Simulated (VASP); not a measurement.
Set up this calculation in VASP 6.6.1, as the native input.

```
Task                   : relaxation of cell and atoms
Functional             : PBE
Potentials or basis    : VASP PAW PBE potentials, release 64 (Zn, Te, O)
Cutoff                 : 520 eV
k mesh                 : 4 × 4 × 1
Occupations            : gaussian, width 0.15 eV
Spin                   : no spin polarisation
Further INCAR settings : PREC = Normal; ALGO = Fast; EDIFF = 0.0001; IBRION = 2; EDIFFG = -0.08; NSW = 24; ISIF = 3
```

The structure of Zn4Te3O lies in POSCAR:

```
Zn4Te3O
1.0
    3.1483550200      0.0000000000      0.0000000000
    0.0000000000      3.1483550200      0.0000000000
    0.0000000000      0.0000000000     15.4756134600
Zn Te O
4 3 1
Direct
    0.0000000000      0.0000000000      0.8634241200
    0.0000000000      0.0000000000      0.1365758800
    0.0000000000      0.0000000000      0.3780686600
    0.0000000000      0.0000000000      0.6219313400
    0.5000000000      0.5000000000      0.2561091800
    0.5000000000      0.5000000000      0.5000000000
    0.5000000000      0.5000000000      0.7438908200
    0.5000000000      0.5000000000      0.0000000000
```

The cell was built by a generator and needn't be a form met in nature.

These files were run (other wordings do the same):

INCAR

```
  ALGO = Fast
  EDIFF = 1E-4
  EDIFFG = -0.08
  ENCUT = 520
  GGA = PE
  IBRION = 2
  ISIF = 3
  ISMEAR = 0
  LASPH = T
  LCHARG = F
  LREAL = F
  LWAVE = F
  NELM = 60
  NSW = 24
  PREC = Normal
  SIGMA = 0.15
```

KPOINTS

```
k-points
0
Gamma
  4 4 1
```

Potentials or basis: VASP PAW PBE potentials, release 64 (Zn, Te, O).

Command:

```console
$ cat potpaw_PBE.64/Zn/POTCAR potpaw_PBE.64/Te/POTCAR potpaw_PBE.64/O/POTCAR > POTCAR
$ mpirun -np 1 vasp_std > vasp.out
```

It gave:

```json
{
  "Relaxed volume": "19.83 Å³/atom",
  "Relaxed cell": "a = 3.165 Å, b = 3.165 Å, c = 15.837 Å, α = 90.00°, β = 90.00°, γ = 90.00°",
  "Space group after relaxing (to 0.05 Å)": "P4/mmm (No. 123)",
  "Energy gained by relaxing": "490.5 meV/atom",
  "Ionic steps": "23",
  "Pressure after relaxing": "-0.2 GPa",
  "Largest force after relaxing": "0.059 eV/Å",
  "Band gap on the k mesh": "none (metal or under the smearing width)"
}
```

Caveat: the k mesh is coarse (spacing up to 0.50 Å⁻¹), so the values aren't converged; the relaxation stopped at a loose force limit of 0.08 eV/Å, so its end isn't a converged minimum.

It took 5.8 min on 1 thread of Intel(R) Xeon(R) Platinum 8488C (Sapphire Rapids), on a shared host, peak memory 0.19 GiB.
